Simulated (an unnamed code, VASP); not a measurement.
# Cross-check of TeWS (2H WSTe monolayer) between VASP and the unnamed code

One calculation is typed for both programs; each brings its own data sets. How far apart do they land? Of the first pair: The structure shown is the start of the unnamed-code relaxation below; VASP solves that cell, so the two are compared at the walk's first step.

Method: plane waves, with VASP 6.6.1 beside it; PBE, in the unnamed code.

## 1. Set-up

The cell holds 3 atoms: 1 W, 1 S and 1 Te. Its edges and angles: a = 3.367 Å, b = 3.367 Å, c = 16.650 Å, α = 90.0°, β = 90.0°, γ = 120.0°. As first built, before any earlier steps moved the atoms or strained the cell (in the runner's words): own sheet built from covalent radii; start for a relaxation. Vacuum lies along c.

## 2. The unnamed code: relaxation, PBE

The unnamed code runs on its default PAW (the set named soft_2) files.

The two programs are compared at the cell with which this relaxation starts, whose forces are those of its first step.

input.yaml reads:

```yaml
crystal:
  lattice:
    - [3.3673811896, 0.0, 0.0]
    - [-1.6836905948, 2.9162376544, 0.0]
    - [0.0, 0.0, 16.65]
  atoms:
    - { symbol: W, position: [0.0, 0.0, 0.5086353565] }
    - { symbol: S, position: [0.3333333333, 0.6666666667, 0.5974923266] }
    - { symbol: Te, position: [0.3333333333, 0.6666666667, 0.393872317] }
kpoints:
  mp_grid: { grid: [8, 8, 1] }
scf:
  occupations: { method: fermi_dirac, width: 0.05 }
  max_iter: 100
hamiltonian:
  xc: pbe
relax:
  adjacent_minimum: "off"
  f_tol: 0.01
  max_steps: 60
  cell: { fix: [c, alpha, beta] }
```

On the command line:

```
dft run input.yaml --threads 4 --pin off --max-ram 10240MiB --backend cpu --events-out ev --progress --plain --runs-dir out
```

Numbers of over 12 decimals in the logs are rounded to 6 here.

What it wrote:

```text
Engine: dft, aarch64-unknown-linux-gnu
Pseudopotentials: kind: paw
Pseudopotential: W, paw, valence charge 14, recommended cutoff 420 eV (normal), W.paw
Pseudopotential: S, paw, valence charge 6, recommended cutoff 420 eV (normal), S.paw
Pseudopotential: Te, paw, valence charge 16, recommended cutoff 420 eV (normal), Te.paw
Functional definition: PBE
  parameter kappa = 0.804
  parameter beta = 0.066725
  exchange = pbe_x(kappa = kappa, mu = beta*pi^2/3)
  correlation = pbe_c(beta = beta)
Crystal: 3 atoms, lattice volume = 163.504 Å³
Basis set: ecut = 420 eV, 3223 PW (Γ), exchange–correlation on 48×48×240 points (8 copies of the dense FFT grid, shifted against one another)
Bands: 22, of which v1, the nominal top of the filled ones, is band 18 counted from 1 (17 counted from 0)
Symmetry: 6 space group operations
Space group: P3m1 (ITA 156), of the structure as read, at distance tolerance 5.5e-5 Å
k-points: 10 of 64 (time reversal used)
Non-local potential: W, projectors of the file, l = 0: 3, l = 1: 2, l = 2: 2, l = 3: 1
Non-local potential: S, projectors of the file, l = 0: 2, l = 1: 2, l = 2: 2
Non-local potential: Te, projectors of the file, l = 0: 2, l = 1: 2, l = 2: 2, l = 3: 2
PAW form: soft (Blöchl's): semilocal exchange-correlation on the pseudo side does not see the compensation charge
PAW one-centre angular grid: W, 590 points (default); XC on 64 Gauss nodes
PAW one-centre angular grid: S, 110 points (default); XC on 64 Gauss nodes
PAW one-centre angular grid: Te, 590 points (default); XC on 64 Gauss nodes
Initial density: superposition of atomic densities (neutral atoms: chi_scale 0, normalization atom), corrected by the library's trained network
Initial wavefunctions: pseudopotential atomic-orbital guess
Functional: x = pbe(κ = 0.804, μ = 0.219515), c = pbe(β = 0.066725)
SCF iter   1: F=—  HF=-18267.960853 eV  |F-HF|=—  |Δ(HF+E_count)|=         —  Δρ=3.42e-3  dr2=4.67e-2  ethr=1.77e-3  ⟨swp⟩=8.8  Hψ=1271  notcnv=0
preconditioner: auto → none  [insulator: Δε(μ)=1.406 eV  Ē_g=7.823 eV  σ=0.050 eV  W_gap=1.00  n_scr=10 (ndim 8)  ℏωp=12.3 eV  f_vac=0.583  D(μ)=0.00/eV (n_scr^D=0)  ε∞_Penn≈3.5]
SCF iter   2: F=—  HF=-18268.004587 eV  |F-HF|=—  |Δ(HF+E_count)|=   4.37e-2  Δρ=4.70e-3  dr2=3.99e-1  ethr=1.30e-4  ⟨swp⟩=3.5  Hψ=505  notcnv=0
SCF iter   3: F=—  HF=-18267.963540 eV  |F-HF|=—  |Δ(HF+E_count)|=   4.10e-2  Δρ=1.63e-3  dr2=1.59e-2  ethr=1.30e-4  ⟨swp⟩=3.3  Hψ=394  notcnv=0
SCF iter   4: F=—  HF=-18267.963783 eV  |F-HF|=—  |Δ(HF+E_count)|=   2.43e-4  Δρ=8.52e-4  dr2=2.63e-3  ethr=4.41e-5  ⟨swp⟩=1.4  Hψ=301  notcnv=0
SCF iter   5: F=—  HF=-18267.963749 eV  |F-HF|=—  |Δ(HF+E_count)|=   3.44e-5  Δρ=4.78e-4  dr2=4.23e-4  ethr=7.30e-6  ⟨swp⟩=2.0  Hψ=281  notcnv=0
SCF iter   6: F=—  HF=-18267.963885 eV  |F-HF|=—  |Δ(HF+E_count)|=   1.36e-4  Δρ=1.87e-4  dr2=2.93e-5  ethr=1.17e-6  ⟨swp⟩=2.0  Hψ=280  notcnv=0
SCF iter   7: F=—  HF=-18267.963847 eV  |F-HF|=—  |Δ(HF+E_count)|=   3.77e-5  Δρ=4.22e-5  dr2=2.44e-6  ethr=8.14e-8  ⟨swp⟩=2.2  Hψ=322  notcnv=0
SCF iter   8: F=-18267.963850 eV  HF=-18267.963850 eV  |F-HF|=9.12e-8  |Δ(HF+E_count)|=   2.64e-6  Δρ=8.37e-6  dr2=7.73e-8  ethr=2.78e-10  ⟨swp⟩=4.7  Hψ=1096  notcnv=0
SCF 1 converged in 8 iterations: F = -18267.963850 eV  dr2 = 7.73e-8
  greatest PAW one-centre occupation: 1.000 electrons in one spin orbital (limit 2), on the W atom at site 0 (counted from 0), in its partial waves of l = 0
relax step   1: F+E_penalty+E_count = -18267.96384964 eV  Δ(F+E_penalty+E_count) = +0.000e0 eV  max|allowed force component| = 1.219e-2 eV/Å  Δτ_max = 0.0000 Å  P = +0.008 GPa  Ω = 163.504 Å³  fix = [c, alpha, beta]  reactions: c +0.028 GPa  (8 SCF iters, dr2 threshold 1.00e-7 eV, accepted)
[...]
relax step   2: F+E_penalty+E_count = -18267.96382239 eV  Δ(F+E_penalty+E_count) = +2.725e-5 eV  max|allowed force component| = 3.284e-2 eV/Å  Δτ_max = 0.0032 Å  P = -0.037 GPa  Ω = 163.356 Å³  energy of the carried Pulay correction = +1.169e-5 eV  fix = [c, alpha, beta]  (7 SCF iters, dr2 threshold 9.28e-9 eV, rejected (line search))
[...]
relax step   3: F+E_penalty+E_count = -18267.96386545 eV  Δ(F+E_penalty+E_count) = -1.581e-5 eV  max|allowed force component| = 8.080e-4 eV/Å  Δτ_max = 0.0010 Å  P = -0.002 GPa  Ω = 163.440 Å³  energy of the carried Pulay correction = +5.068e-6 eV  fix = [c, alpha, beta]  reactions: c -0.007 GPa  (9 SCF iters, accepted)
[...]
relax step   4: F+E_penalty+E_count = -18267.96385874 eV  Δ(F+E_penalty+E_count) = +6.708e-6 eV  max|allowed force component| = 8.082e-4 eV/Å  Δτ_max = 0.0000 Å  P = -0.002 GPa  Ω = 163.440 Å³  fix = [c, alpha, beta]  reactions: c -0.007 GPa  stress off target by 1.05e-4 GPa on what of the cell is left free  SCF on the basis re-selected at this cell (its energy is not comparable with the rows above)  (7 SCF iters)
basis re-selected at this cell: Δ(F+E_penalty+E_count) = +6.708e-6 eV, ΔP = +0.000 GPa vs the last step (what re-selecting the basis moved, of the pressure what is left beyond the Pulay correction that the steps carried, after the strain that the cell walked since its last selection, with what the two solves' SCF thresholds leave and, on support functions, any second-order correction that the steps lacked; it is no m [...]
SCF converged after 7 iterations
Free energy (F): -18267.963859 eV
Harris-Foulkes:  -18267.963859 eV  (|F-HF|=1.46e-11)
Internal energy: -18267.963858 eV  (E = F + TS)
E sigma→0 (E₀):  -18267.963859 eV
Entropy (-TS):   -0.000000 eV (-0.000 meV/atom)
Fermi energy:    2.407042 eV
--- Per-component energies (eV) ---
  E_band       = -774.677191
  E_kinetic    = 738.292779
  E_local      = -18862.819898  (includes V_loc(G=0)·N_el)
  E_nonlocal   = -280.596740
  E_hartree    = 9285.895932
  E_xc         = -488.400114
  E_vxc        = -430.512479  (∫ρ·V_xc dr)
  E_paw        = -13825.679142  (= ΣΔE_a)
  E_vpaw       = -510.832454  (= ΣTr[D̂ρ^β])
  E_aug_tail   = -0.000238  (compensation charges beyond the density's cutoff)
  E_ewald      = 5165.343562
  E_smearing   = -0.000000  (= −TS)
  E_closure    = 0.000000  (closes the sum)
  Σ components = -18267.963859   (vs F -18267.963859, Δ=0.00e0)
--- Forces (eV/Å), atoms counted from 1 ---
  atom   1  W      0.00000000     0.00000000    -0.00080819
  atom   2  S      0.00000000     0.00000000     0.00057639
  atom   3  Te    -0.00000000    -0.00000000     0.00023192
  max |Σ_I F_I| component: 1.22e-7 eV/Å
--- Stress (GPa, compression-positive) ---
       -0.000105       0.000000       0.000000
        0.000000      -0.000105      -0.000000
        0.000000      -0.000000      -0.006957
  P = ⅓ Tr σ = -0.0024 GPa (-0.024 kbar)
--- Relaxed structure (3 steps of the walk, 2 accepted, 1 SCFs on fresh bases) ---
  F+E_penalty+E_count = -18267.96385874 eV   max|allowed force component| = 8.082e-4 eV/Å   (the final SCF, on the basis selected at the relaxed cell)
  cell:  # Å, volume = 163.4398 Å³
    - [3.366716, 0.0, 0]
    - [-1.683358, 2.915662, 0]
    - [0, 0, 16.65]
  atoms:
    - { symbol: W, position: [0, -3.700743415524894e-17, 0.508645] }
    - { symbol: S, position: [0.333333, 0.666667, 0.597543] }
    - { symbol: Te, position: [0.333333, 0.666667, 0.393812] }
```

Run time: 3.1 s. Hardware: 4 threads of Arm Neoverse V2, shared host; peak memory 0.43 GiB.

The column dr2 measures how far the density is from self-consistency, as an energy; F and HF (Harris–Foulkes) agree once it is small.

## 3. VASP: single point, PBE, start cell, pair 1

The same cell, functional, mesh and smearing now go to VASP, with its own data sets.

Lines of VASP's logs that name or quote its potential files are left out.

INCAR reads:

```
SYSTEM = TeWS
PREC = Accurate
ENCUT = 520
EDIFF = 1E-06
NELM = 120
ISMEAR = -1
SIGMA = 0.05
LREAL = .FALSE.
ALGO = Normal
GGA = PE
NBANDS = 15
LASPH = .TRUE.
LORBIT = 11
LWAVE = .FALSE.
LCHARG = .FALSE.
ISIF = 2
GGA_COMPAT = .FALSE.
EFERMI = MIDGAP
```

POSCAR reads:

```
TeWS
1.0
    3.3673810000      0.0000000000      0.0000000000
   -1.6836910000      2.9162380000      0.0000000000
    0.0000000000      0.0000000000     16.6500000000
W S Te
1 1 1
Direct
    0.0000000000      0.0000000000      0.5086353754
    0.3333333180      0.6666664381      0.5974923123
    0.3333333180      0.6666664381      0.3938723123
```

KPOINTS reads:

```
Automatic mesh
0
Gamma
8 8 1
0 0 0
```

The projector-augmented-wave data sets are W, S and Te (PBE family, release 64).

On the command line:

```
mpirun -np 1 vasp_std
```

What it wrote:

```text
[banner, memory and clock lines left out]
running    1 mpi-ranks, on    1 nodes
 distrk:  each k-point on    1 cores,    1 groups
 distr:  one band on    1 cores,    1 groups

 POSCAR found type information on POSCAR W S Te
 POSCAR found :  3 types and       3 ions
 LDA part: xc-table for (Slater+PW92), standard interpolation
 POSCAR, INCAR and KPOINTS ok, starting setup
 FFT: planning ... GRIDC
 FFT: planning ... GRID_SOFT
 FFT: planning ... GRID
 WAVECAR not read
 entering main loop
       N       E                     dE             d eps       ncg     rms          rms(c)
DAV:   1     0.108581346179E+03    0.10858E+03   -0.63830E+03   300   0.916E+02
DAV:   2    -0.111041697136E+02   -0.11969E+03   -0.11060E+03   461   0.168E+02
DAV:   3    -0.223050912285E+02   -0.11201E+02   -0.11080E+02   412   0.601E+01
DAV:   4    -0.225642048545E+02   -0.25911E+00   -0.25844E+00   415   0.108E+01
DAV:   5    -0.225701826792E+02   -0.59778E-02   -0.59775E-02   476   0.153E+00    0.223E+01
DAV:   6    -0.215722562736E+02    0.99793E+00   -0.27721E+00   448   0.119E+01    0.100E+01
DAV:   7    -0.214658673270E+02    0.10639E+00   -0.12262E+00   398   0.778E+00    0.496E+00
DAV:   8    -0.213814794822E+02    0.84388E-01   -0.20873E-01   356   0.385E+00    0.959E-01
DAV:   9    -0.213812099089E+02    0.26957E-03   -0.29949E-02   398   0.110E+00    0.471E-01
DAV:  10    -0.213797286373E+02    0.14813E-02   -0.44800E-03   426   0.445E-01    0.216E-01
DAV:  11    -0.213792713564E+02    0.45728E-03   -0.12657E-03   405   0.259E-01    0.890E-02
DAV:  12    -0.213790641379E+02    0.20722E-03   -0.37281E-04   433   0.128E-01    0.610E-02
DAV:  13    -0.213790390990E+02    0.25039E-04   -0.58113E-05   384   0.593E-02    0.282E-02
DAV:  14    -0.213789733286E+02    0.65770E-04   -0.12449E-04   384   0.525E-02    0.408E-02
DAV:  15    -0.213789883168E+02   -0.14988E-04   -0.50545E-06   391   0.154E-02    0.226E-02
DAV:  16    -0.213790548965E+02   -0.66580E-04   -0.95542E-06   370   0.176E-02    0.138E-02
DAV:  17    -0.213790985912E+02   -0.43695E-04   -0.12215E-05   363   0.139E-02    0.111E-02
DAV:  18    -0.213791295558E+02   -0.30965E-04   -0.52114E-07   326   0.421E-03    0.405E-03
DAV:  19    -0.213791694099E+02   -0.39854E-04   -0.28050E-06   383   0.678E-03    0.840E-03
DAV:  20    -0.213791758836E+02   -0.64737E-05   -0.44276E-07   325   0.399E-03    0.305E-03
DAV:  21    -0.213791800662E+02   -0.41826E-05   -0.22305E-07   290   0.239E-03    0.413E-03
DAV:  22    -0.213791836161E+02   -0.35499E-05   -0.14659E-07   290   0.201E-03    0.924E-04
DAV:  23    -0.213791853778E+02   -0.17617E-05   -0.91303E-08   290   0.117E-03    0.426E-04
DAV:  24    -0.213791862351E+02   -0.85731E-06   -0.48103E-08   290   0.721E-04
   1 F= -.21379186E+02 E0= -.21379186E+02  d E =-.296517E-06
```

From OUTCAR (step 3):

```text
ion  position               nearest neighbor table
   1  0.000  0.000  0.509-   2 2.44   2 2.44   2 2.44   3 2.73   3 2.73   3 2.73
   2  0.333  0.667  0.597-   1 2.44   1 2.44   1 2.44
   3  0.333  0.667  0.394-   1 2.73   1 2.73   1 2.73

  LATTYP: Found a hexagonal cell.
 ALAT       =     3.3673810000
 C/A-ratio  =     4.9444954402

 Subroutine GETGRP returns: Found  6 space group operations
 (whereof  6 operations were pure point group operations)

The static configuration has the point symmetry C_3v.

 Found     10 irreducible k-points:

   k-points           NKPTS =     10   k-points in BZ     NKDIM =     10   number of bands    NBANDS=     15

   dimension x,y,z NGX =    28 NGY =   28 NGZ =  126
   dimension x,y,z NGXF=    56 NGYF=   56 NGZF=  252

   ENCUT  =  520.0 eV  38.22 Ry    6.18 a.u.   6.26  6.26 30.96*2*pi/ulx,y,z

   NELECT =      18.0000    total number of electrons

 k-points in reciprocal lattice and weights: Automatic mesh
   0.00000000  0.00000000  0.00000000       0.016
   0.12500000 -0.00000000  0.00000000       0.094
   0.25000000 -0.00000000  0.00000000       0.094
   0.37500000 -0.00000000  0.00000000       0.094
   0.50000000 -0.00000000  0.00000000       0.047
   0.12500000  0.12500000  0.00000000       0.094
   0.25000000  0.12500000  0.00000000       0.188
   0.37500000  0.12500000  0.00000000       0.188
   0.25000000  0.25000000  0.00000000       0.094
   0.37500000  0.25000000  0.00000000       0.094

 average (electrostatic) potential at core
       1 -46.2648       2 -91.9730       3 -94.8942

 E-fermi :   0.2243

 k-point     1 :       0.0000    0.0000    0.0000
  band No.  band energies     occupation
    ...
      5      -3.3245      2.00000
      6      -3.0716      2.00000
      7      -1.3703      2.00000
      8      -1.3703      2.00000
      9      -0.3898      1.99999
     10       2.2247      0.00000
     11       2.2247      0.00000
     12       3.2085      0.00000
     13       3.2085      0.00000
     14       3.3843      0.00000
    ...

 k-point     2 :       0.1250   -0.0000    0.0000
  band No.  band energies     occupation
    ...
      5      -3.2444      2.00000
      6      -2.9595      2.00000
      7      -1.7767      2.00000
      8      -1.5553      2.00000
      9      -0.5302      2.00000
     10       1.9539      0.00000
     11       2.2187      0.00000
     12       2.2982      0.00000
     13       3.0625      0.00000
     14       3.7764      0.00000
    ...

 k-point     3 :       0.2500   -0.0000    0.0000
  band No.  band energies     occupation
    ...
      5      -3.7369      2.00000
      6      -3.2655      2.00000
      7      -2.3746      2.00000
      8      -1.6115      2.00000
      9      -1.1468      2.00000
     10       1.1431      0.00000
     11       1.8884      0.00000
     12       2.4639      0.00000
     13       3.3669      0.00000
     14       4.5198      0.00000
    ...

  Total       -0.2378179     -0.2378180     -0.2330768      0.0000000     -0.0000000     -0.0000000
  in kB       -2.3303744     -2.3303752     -2.2839167      0.0000004     -0.0000000     -0.0000000
  external PRESSURE =      -2.3148888 kB  Pullay stress =       0.0000000 kB

  energy-cutoff  :      520.00
  volume of cell :      163.50
      direct lattice vectors                 reciprocal lattice vectors
     3.367381000  0.000000000  0.000000000     0.296966693  0.171453821  0.000000000
    -1.683691000  2.916238000  0.000000000     0.000000000  0.342907540  0.000000000
     0.000000000  0.000000000 16.650000000     0.000000000  0.000000000  0.060060060

 POSITION                                       TOTAL-FORCE (eV/Angst)
 -----------------------------------------------------------------------------------
      0.00000      0.00000      8.46878        -0.000000     -0.000000     -0.006108
     -0.00000      1.94416      9.94825        -0.000000     -0.000000     -0.057294
     -0.00000      1.94416      6.55797         0.000000      0.000000      0.063402
 -----------------------------------------------------------------------------------
    total drift:                               -0.000274      0.000548     -0.000405

  FREE ENERGIE OF THE ION-ELECTRON SYSTEM (eV)
  ---------------------------------------------------
  free  energy   TOTEN  =       -21.3791862351 eV

  energy  without entropy=      -21.3791859386  energy(sigma->0) =      -21.37918609

 total charge
# of ion       s       p       d       tot
------------------------------------------
    1        0.524   0.586   4.142   5.252
    2        1.352   2.339   0.000   3.691
    3        1.385   2.005   0.072   3.463
--------------------------------------------------
tot          3.261   4.929   4.215  12.405

[... 3 further parts left out ...]
```

## 4. Side by side

Known differences besides the potentials themselves: the data sets hold 36 valence electrons in the unnamed code (on its default PAW (the set named soft_2) files) and 18 in VASP; the cutoff is 420 eV in the unnamed code and 520 eV in VASP. Total energies have different zeros and are not compared.

Forces (eV/Å; atoms numbered as in POSCAR):

| atom | unnamed code x, y, z | VASP x, y, z |
| --- | --- | --- |
| W1 | 0.000, 0.000, 0.004 | 0.000, 0.000, -0.006 |
| S2 | 0.000, 0.000, 0.009 | 0.000, 0.000, -0.057 |
| Te3 | 0.000, 0.000, -0.012 | 0.000, 0.000, 0.063 |

The forces differ by 34 meV/Å r.m.s., where the r.m.s. force is 0.005 eV/Å in the unnamed code and 0.029 eV/Å in VASP: the atoms lie near their places of rest in the unnamed code, so a percentage would say little (all taken over all components). Where the cell holds vacuum, a pressure given here is an average over it and none of the material.

## 5. Further runs

Further runs change the set-up of one program: the unnamed code's method, potentials or start, or VASP's data sets, cutoff or form of LDA. The table gives that difference for each run.

| run | r.m.s. force difference (meV/Å) |
| --- | --- |
| as above | 34 |
| VASP with the data sets W, S and Te_sv_GW | 31 |

## 6. The unnamed code: relaxation, PBE

This run makes the geometry at which the two programs are then compared.

The structure compared here is the end of the unnamed-code relaxation.

This is the run of step 2 again, met here at its other cell.

## 7. VASP: single point, PBE, cell relaxed in part, pair 2

The same cell, functional, mesh and smearing now go to VASP, with its own data sets.

Edit INCAR of step 3 so:

```diff
@@ -2,3 +2,3 @@
 PREC = Accurate
-ENCUT = 520
+ENCUT = 600
 EDIFF = 1E-06
```

POSCAR reads:

```
TeWS
1.0
    3.3667162205      0.0000000000      0.0000000000
   -1.6833581103      2.9156617743      0.0000000000
    0.0000000000      0.0000000000     16.6500000000
W S Te
1 1 1
Direct
    0.0000000000      0.0000000000      0.5086449121
    0.3333333333      0.6666666667      0.5975430330
    0.3333333333      0.6666666667      0.3938120550
```

KPOINTS is that of step 3.

On the command line:

```
mpirun -np 1 vasp_std
```

What it wrote:

```text
[... set-up lines as in an earlier step ...]
 entering main loop
       N       E                     dE             d eps       ncg     rms          rms(c)
DAV:   1     0.118947280196E+03    0.11895E+03   -0.69201E+03   300   0.103E+03
DAV:   2    -0.106940379779E+02   -0.12964E+03   -0.12065E+03   476   0.181E+02
DAV:   3    -0.223022790580E+02   -0.11608E+02   -0.11493E+02   412   0.613E+01
DAV:   4    -0.225649080854E+02   -0.26263E+00   -0.26214E+00   408   0.112E+01
[...]
DAV:  22    -0.213800728305E+02   -0.38280E-05   -0.13043E-07   269   0.194E-03    0.907E-04
DAV:  23    -0.213800758021E+02   -0.29717E-05   -0.18224E-07   290   0.157E-03    0.710E-04
DAV:  24    -0.213800763860E+02   -0.58389E-06   -0.45598E-08   283   0.103E-03
   1 F= -.21380076E+02 E0= -.21380076E+02  d E =-.292243E-06
```

Parts of OUTCAR (step 7):

```text
  Total       -0.2256557     -0.2256557     -0.2590056      0.0000000      0.0000000      0.0000000
  in kB       -2.2120710     -2.2120710     -2.5389951      0.0000000      0.0000000      0.0000000
  external PRESSURE =      -2.3210457 kB  Pullay stress =       0.0000000 kB

 POSITION                                       TOTAL-FORCE (eV/Angst)
 -----------------------------------------------------------------------------------
      0.00000      0.00000      8.46894         0.000000      0.000000     -0.009734
     -0.00000      1.94377      9.94909         0.000000     -0.000000     -0.066354
     -0.00000      1.94377      6.55697        -0.000000     -0.000000      0.076088
 -----------------------------------------------------------------------------------
    total drift:                                0.000000     -0.000000     -0.000260

  FREE ENERGIE OF THE ION-ELECTRON SYSTEM (eV)
  ---------------------------------------------------
  free  energy   TOTEN  =       -21.3800763860 eV

  energy  without entropy=      -21.3800760938  energy(sigma->0) =      -21.38007624

[... 1 part as in an earlier step ...]

[... 2 further parts left out ...]
[key lines of the parts left out:]
E-fermi :   0.2248
```

(Continued in part 2 of 2.)

[Lines on the potential files, build, host, timing and source positions are cut from VASP's logs without a mark.]

[Logs are printed without paths, hosts, clocks, repeated set-up lines and the standing remarks that a program may print on its own settings, such as how far it seeks lower states.]

[Hosts, paths, dates, database ids (printed as entryN), source tags and the programs' standing remarks are cut or masked in the printed files.]

[VASP runs that did not converge can be left out without a line of their own.]
